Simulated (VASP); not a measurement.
# Pd in VASP: single point with LDA

Aim: the single point of Pd with LDA.

All numbers are computed with VASP 6.6.1; they aren't measurements. Logs are shortened: lines on timing, memory, paths and dates and some standing lists are left out, and cuts for length are marked.

### 1 The structure

The cell holds a slab with vacuum, 5 atoms: a = 2.715 Å, b = 2.715 Å, c = 22.679 Å, α = 90.00°, β = 90.00°, γ = 60.00°.

The slab is cut from a database's or a generator's crystal, which needn't be the stable form of the element.

### 2 Single point, LDA

INCAR

```
PREC     = Accurate       # precision mode
ENCUT    = 520            # plane-wave cutoff, eV
EDIFF    = 1E-6           # SCF threshold, eV
ISMEAR   = -1             # smearing method
SIGMA    = 0.05           # smearing width, eV
LREAL    = False          # projectors in reciprocal space
LASPH    = True           # aspherical terms in the spheres
NELM     = 100            # most SCF steps
ALGO     = Normal         # electronic algorithm
ISIF     = 2              # what is computed and relaxed
LWAVE    = False          # write WAVECAR
LCHARG   = False          # write CHGCAR
GGA      = CA             # functional
NBANDS   = 33             # bands
```

KPOINTS

```
regular mesh
0
Gamma
  18 18 1
```

POSCAR

```
Pd
1.0
    2.7154662350      0.0000000000      0.0000000000
    1.3577331175      2.3516627427      0.0000000000
    0.0000000000      0.0000000000     22.6789731686
Pd
5
Direct
    0.0000000000      0.0000000000      0.6955263920
    0.6666666667      0.6666666667      0.5977631960
    0.3333333333      0.3333333333      0.5000000000
    0.0000000000      0.0000000000      0.4022368040
    0.6666666667      0.6666666667      0.3044736080
```

Potentials or basis: VASP PAW LDA potentials, release 64 (Pd).

Command:

```bash
cat potpaw_LDA.64/Pd/POTCAR > POTCAR
mpirun -np 1 vasp_std > vasp.out
```

OUTCAR:

```text
PREC = Accurate
   ENCUT = 520
   EDIFF = 1E-6
   ISMEAR = -1
   LREAL = False
   LASPH = True
   NELM = 100
   ISIF = 2
   GGA = CA

 ion  position               nearest neighbor table
   1  0.000  0.000  0.696-   2 2.72   2 2.72   2 2.72
   2  0.667  0.667  0.598-   1 2.72   3 2.72   3 2.72   1 2.72   1 2.72   3 2.72
   3  0.333  0.333  0.500-   4 2.72   2 2.72   2 2.72   4 2.72   4 2.72   2 2.72
   4  0.000  0.000  0.402-   5 2.72   3 2.72   5 2.72   3 2.72   5 2.72   3 2.72
   5  0.667  0.667  0.304-   4 2.72   4 2.72   4 2.72

  LATTYP: Found a hexagonal cell.
 ALAT       =     2.7154662351
 C/A-ratio  =     8.3517787391

  Lattice vectors:

 A1 = (  -1.3577331175,  -2.3516627427,   0.0000000000)
 A2 = (   2.7154662350,   0.0000000000,   0.0000000000)
 A3 = (   0.0000000000,   0.0000000000,  22.6789731686)

Analysis of symmetry for initial positions (statically):
=====================================================================
 Subroutine PRICEL returns:
 Original cell was already a primitive cell.

 Routine SETGRP: Setting up the symmetry group for a
 hexagonal supercell.

 Subroutine GETGRP returns: Found 12 space group operations
 (whereof  6 operations were pure point group operations)
 out of a pool of 24 trial point group operations.

The static configuration has the point symmetry C_3v.
 The point group associated with its full space group is D_3d.

Analysis of symmetry for dynamics (positions and initial velocities):
=====================================================================
 Subroutine PRICEL returns:
 Original cell was already a primitive cell.

 Routine SETGRP: Setting up the symmetry group for a
 hexagonal supercell.

 Subroutine GETGRP returns: Found 12 space group operations
 (whereof  6 operations were pure point group operations)
 out of a pool of 24 trial point group operations.

The dynamic configuration has the point symmetry C_3v.
 The point group associated with its full space group is D_3d.

 Subroutine INISYM returns: Found 12 space group operations
 (whereof  6 operations are pure point group operations),
 and found     1 'primitive' translations

----------------------------------------------------------------------------------------

                                     Primitive cell

  volume of cell :     144.8248

  direct lattice vectors                    reciprocal lattice vectors
     2.715466235  0.000000000  0.000000000     0.368260885 -0.212615521  0.000000000
     1.357733118  2.351662743  0.000000000     0.000000000  0.425231043  0.000000000
     0.000000000  0.000000000 22.678973169     0.000000000  0.000000000  0.044093707

  length of vectors
     2.715466235  2.715466235 22.678973169     0.425231043  0.425231043  0.044093707

  position of ions in fractional coordinates (direct lattice)
     0.000000000  0.000000000  0.695526392
     0.666666667  0.666666667  0.597763196
     0.333333333  0.333333333  0.500000000
     0.000000000  0.000000000  0.402236804
     0.666666667  0.666666667  0.304473608

  ion indices of the primitive-cell ions
   primitive index   ion index
                 1           1
                 2           2
                 3           3
                 4           4
                 5           5

----------------------------------------------------------------------------------------

 KPOINTS: regular mesh

Automatic generation of k-mesh.
 Grid dimensions read from file:
 generate k-points for:   18   18    1

 Generating k-lattice:

  Cartesian coordinates                     Fractional coordinates (reciprocal lattice)
     0.020458938 -0.011811973  0.000000000     0.055555556 -0.000000000  0.000000000
     0.000000000  0.023623947  0.000000000     0.000000000  0.055555556  0.000000000
     0.000000000  0.000000000  0.044093707     0.000000000  0.000000000  1.000000000

  Length of vectors
     0.023623947  0.023623947  0.044093707

  Shift w.r.t. Gamma in fractional coordinates (k-lattice)
     0.000000000  0.000000000  0.000000000

 Subroutine IBZKPT returns following result:
 ===========================================

 Found     37 irreducible k-points:

 Following reciprocal coordinates:
            Coordinates               Weight
  0.000000  0.000000  0.000000      1.000000
  0.055556 -0.000000  0.000000      6.000000
  0.111111 -0.000000  0.000000      6.000000
  0.166667 -0.000000  0.000000      6.000000
  0.222222 -0.000000  0.000000      6.000000
  0.277778 -0.000000  0.000000      6.000000
[... 16 lines left out ...]
  0.444444  0.111111  0.000000     12.000000
  0.500000  0.111111  0.000000     12.000000
 [... further k-points ...]
   k-points           NKPTS =     37   k-points in BZ     NKDIM =     37   number of bands    NBANDS=     33
   number of dos      NEDOS =    301   number of ions     NIONS =      5
   total plane-waves  NPLWV =  72000
   dimension x,y,z NGX =    20 NGY =   20 NGZ =  180
   dimension x,y,z NGXF=    40 NGYF=   40 NGZF=  360
   ions per type =               5
   NGX,Y,Z   is equivalent  to a cutoff of  12.24, 12.24, 13.19 a.u.
   NGXF,Y,Z  is equivalent  to a cutoff of  24.49, 24.49, 26.39 a.u.
 SYSTEM =  unknown system
   PREC   = accura    normal or accurate (medium, high low for compatibility)
   ISTART =      0    job   : 0-new  1-cont  2-samecut
   ICHARG =      2    charge: 1-file 2-atom 10-const
   ISPIN  =      1    spin polarized calculation?
   LNONCOLLINEAR =      F non collinear calculations
   LSORBIT =      F    spin-orbit coupling
   LASPH  =      T    aspherical Exc in radial PAW
   ENCUT  =  520.0 eV  38.22 Ry    6.18 a.u.   5.05  5.05 42.17*2*pi/ulx,y,z
   NELM   =    100;   NELMIN=  2; NELMDL= -5     # of ELM steps
   EDIFF  = 0.1E-05   stopping-criterion for ELM
   LREAL  =      F    real-space projection
   EDIFFG = 0.1E-04   stopping-criterion for IOM
   NSW    =      0    number of steps for IOM
   IBRION =     -1    ionic relax: 0-MD 1-quasi-New 2-CG
   NFREE  =      0    steps in history (QN), initial steepest desc. (CG)
   ISIF   =      2    stress and relaxation
   ISYM   =      2    0-nonsym 1-usesym 2-fastsym
   POTIM  = 0.5000    time-step for ionic-motion
   TEBEG  =    0.0;   TEEND  =   0.0 temperature during run
   PSTRESS=    0.0 pullay stress
   NELECT =      50.0000    total number of electrons
   NUPDOWN=      -1.0000    fix difference up-down
   EMIN   =  10.00;   EMAX   =-10.00  energy-range for DOS
   EFERMI =   0.00;   METHOD = LEGACY
   ISMEAR =    -1;   SIGMA  =   0.05  broadening in eV -4-tet -1-fermi 0-gaus
   EFERMI_NEDOS =   21; number of points for ismear=-14 and -15
   IALGO  =     38    algorithm
   IMIX   =      4    mixing-type and parameters
     AMIX     =   0.40;   BMIX     =  1.00
     AMIX_MAG =   1.60;   BMIX_MAG =  1.00
  volume/ion in A,a.u.               =      28.96       195.47
  Fermi-wavevector in a.u.,A,eV,Ry     =   1.148464  2.170281 17.945657  1.318969
  Thomas-Fermi vector in A             =   2.285138
   LORBIT       =      0    0 simple, 1 ext, 2 COOP (PROOUT), +10 PAW based schemes
   GGA     = CA    functional components
   LHFCALC =     F    Hartree Fock is set to
   AEXX    =    0.0000 exact exchange contribution
   IVDW    =     0    specifies the selected vdW correction
   LEPSILON=     F    determine dielectric tensor
   LRPA    =     F    only Hartree local field effects (RPA)
 non-spin polarized calculation
  energy-cutoff  :      520.00
  volume of cell :      144.82
 maximum number of plane-waves:      3951
   NGX = 11   NGY = 11   NGZ = 85

 number of electron      50.0000001 magnetization

 Free energy of the ion-electron system (eV)
  ---------------------------------------------------
  ext. energy  EPLUGINS =         0.00000000
  ---------------------------------------------------
  free energy    TOTEN  =       -31.03291619 eV

  energy without entropy =      -30.93609827  energy(sigma->0) =      -30.98450723

 E-fermi :   2.1627     XC(G=0):  -7.5410

 val. band max:        2.1620261069   @ k =   0.5000  -0.0000   0.0000
 cond. band min:       2.1645284391   @ k =   0.5000   0.0556   0.0000
 fundamental gap:      0.0025023323
 Fermi energy:         2.1626828375

 k-point     1 :       0.0000    0.0000    0.0000
  band No.  band energies     occupation
      1      -5.0624      2.00000
      2      -4.2017      2.00000
      3      -3.5137      2.00000
      4      -3.2121      2.00000
      5      -3.1363      2.00000
      6      -0.9760      2.00000
[... 25 lines left out ...]
     32       7.5491      0.00000
     33       8.0600      0.00000

 k-point     2 :       0.0556   -0.0000    0.0000
  band No.  band energies     occupation
      1      -4.9604      2.00000
      2      -4.1030      2.00000
      3      -3.4257      2.00000
      4      -3.1203      2.00000
      5      -3.0486      2.00000
      6      -1.0343      2.00000
[... 25 lines left out ...]
     32       7.6312      0.00000
     33       8.1499      0.00000

 k-point     3 :       0.1111   -0.0000    0.0000
  band No.  band energies     occupation
      1      -4.6654      2.00000
      2      -3.8236      2.00000
      3      -3.1828      2.00000
      4      -2.8637      2.00000
      5      -2.8054      2.00000
      6      -1.2749      2.00000
[... 25 lines left out ...]
     32       7.8756      0.00000
     33       8.4197      0.00000

 k-point     4 :       0.1667   -0.0000    0.0000
  band No.  band energies     occupation
      1      -4.2173      2.00000
      2      -3.4276      2.00000
      3      -2.8702      2.00000
      4      -2.5385      2.00000
      5      -2.4568      2.00000
      6      -1.6001      2.00000
[... 673 lines left out ...]
     32      10.5001      0.00000
     33      11.4584      0.00000

 k-point    23 :       0.4444    0.1111    0.0000
  band No.  band energies     occupation
      1      -3.0212      2.00000
      2      -2.9744      2.00000
      3      -2.8056      2.00000
      4      -2.5900      2.00000
      5      -2.3625      2.00000
      6      -2.2052      2.00000
[... 25 lines left out ...]
     32      10.6259      0.00000
     33      11.1574      0.00000

 k-point    24 :       0.5000    0.1111    0.0000
  band No.  band energies     occupation
      1      -3.1643      2.00000
      2      -3.0320      2.00000
      3      -2.9196      2.00000
      4      -2.6910      2.00000
      5      -2.4509      2.00000
      6      -2.2690      2.00000
[... 25 lines left out ...]
     32      10.0131      0.00000
     33      10.4803      0.00000

 [... further k-points ...]

------------------------ aborting loop because EDIFF is reached ----------------------------------------

  FORCE on cell =-STRESS in cart. coord.  units (eV):
  Direction    XX          YY          ZZ          XY          YZ          ZX
  --------------------------------------------------------------------------------------
  -------------------------------------------------------------------------------------
  Total       -2.6428027     -2.6428027     -0.1958944      0.0000000     -0.0000000      0.0000000
  in kB      -29.2369782    -29.2369782     -2.1671541      0.0000000     -0.0000000      0.0000000
  external PRESSURE =     -20.2137035 kB  Pullay stress =       0.0000000 kB

 VOLUME and BASIS-vectors are now :
 -----------------------------------------------------------------------------
  energy-cutoff  :      520.00
  volume of cell :      144.82
      direct lattice vectors                 reciprocal lattice vectors
     2.715466235  0.000000000  0.000000000     0.368260885 -0.212615521  0.000000000
     1.357733118  2.351662743  0.000000000     0.000000000  0.425231043  0.000000000
     0.000000000  0.000000000 22.678973169     0.000000000  0.000000000  0.044093707

 POSITION                                       TOTAL-FORCE (eV/Angst)
 -----------------------------------------------------------------------------------
      0.00000      0.00000     15.77382        -0.000000     -0.000000      0.019253
      2.71547      1.56778     13.55666        -0.000000     -0.000000     -0.073676
      1.35773      0.78389     11.33949        -0.000000      0.000000     -0.000000
      0.00000      0.00000      9.12232         0.000000      0.000000      0.073676
      2.71547      1.56778      6.90515         0.000000      0.000000     -0.019253
 -----------------------------------------------------------------------------------
    total drift:                                0.000000      0.000000     -0.000003

  FREE ENERGIE OF THE ION-ELECTRON SYSTEM (eV)
  ---------------------------------------------------
  free  energy   TOTEN  =       -31.0329161947 eV

  energy  without entropy=      -30.9360982668  energy(sigma->0) =      -30.98450723
```

Wall time 4.3 min (1 thread of Intel Xeon Platinum 8559C (Emerald Rapids), shared host); peak memory 0.28 GiB.

What came out:

```
Free energy            : -31.0329 eV
Largest force          : 0.074 eV/Å
Band gap on the k mesh : none (metal or under the smearing width)
```

Forces on the atoms (eV/Å):
```
Pd   0.000  0.000  0.019
Pd   0.000  0.000 -0.074
Pd   0.000  0.000  0.000
Pd   0.000  0.000  0.074
Pd   0.000  0.000 -0.019
```
